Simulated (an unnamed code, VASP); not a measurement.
## Hf2CO2: VASP beside the unnamed code

```
CELL_PARAMETERS angstrom
3.26040 0.00000 0.00000
-1.63020 2.82359 0.00000
0.00000 0.00000 34.00000
ATOMIC_POSITIONS crystal
Hf 0.33333 0.66667 0.54047
Hf 0.66667 0.33333 0.45953
C 0.00000 0.00000 0.50000
O 0.66667 0.33333 0.56808
O 0.33333 0.66667 0.43192
```

The cell was built by a generator and needn't be a form met in nature.

Alike in both runs: functional PBE; dispersion D3(BJ); k mesh 9 × 9 × 1; occupations gaussian, width 0.1 eV; no spin polarisation.

The unnamed code relaxed the structure, and its values are those at the end. VASP's run is a single point on that final structure, the one shown.

|  | VASP | unnamed code |
| --- | --- | --- |
| version | VASP 6.6.1 | unnamed code |
| potentials or method | VASP PAW PBE potentials, release 64 (Hf_pv, C, O) | scalar-relativistic, plane waves, PAW |
| plane-wave cutoff (eV) | 520 | 420 |
| valence electrons in the cell | 36 | 68 |

|  | VASP | unnamed code | unnamed code less VASP |
| --- | --- | --- | --- |
| gap on the k mesh at the Fermi level (eV) | 1.03 | 1.00 | -0.033 |
| least direct gap on the mesh (eV) | 2.17 | 2.15 | -0.010 |
| rms of the force components (eV/Å) | 0.071 | 0.000 | -0.0709 |

The two sets of potentials don't hold the same shells in valence.

Caveats: spin-orbit coupling is left out, which moves the levels of the heavy elements. As with any semilocal functional, this PBE gap is likely too small.

How long it took:

- unnamed code: 111 s of wall time on 1 thread (processor not recorded), started by `dft run input.yaml --threads 1 --pin off --max-ram 3072MiB --backend cpu --events-out ev --progress --plain --runs-dir out`.

Each time is that of a single run on a host shared with other jobs, which can slow it. The unnamed code's time covers its whole relaxation, of 9 steps. The unnamed code was a development build. These times show the scale of the cost.
